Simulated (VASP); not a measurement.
Data:

```xyz
2
Lattice="0.0000 3.2945 3.2945 3.2945 0.0000 3.2945 3.2945 3.2945 0.0000" Properties=species:S:1:pos:R:3 pbc="T T T"
K      0.0503     0.0301    -0.0295
Br     3.2442     3.2644     3.3240
```

The numbers are results of PBE GGA, VASP's PBE PAW potentials (set 64) (plane waves; VASP 6.6.1), not measurements. Numerical set-up: 300 eV cut-off, 6×6×6 Γ-centred mesh, Fermi-Dirac smearing of 0.020 eV, potentials K_sv Br.

**Question.** Predict the energy per atom (σ→0).

**Answer.** 
```yaml
energy per atom (σ→0): -3.101 eV/atom
```

The absolute energy has meaning only against runs of the same code, potentials and settings.

The structure comes from a computed database's KBr entry; how it stands against other phases isn't given here. The cell was not relaxed at this level, atoms are displaced from their ideal sites.
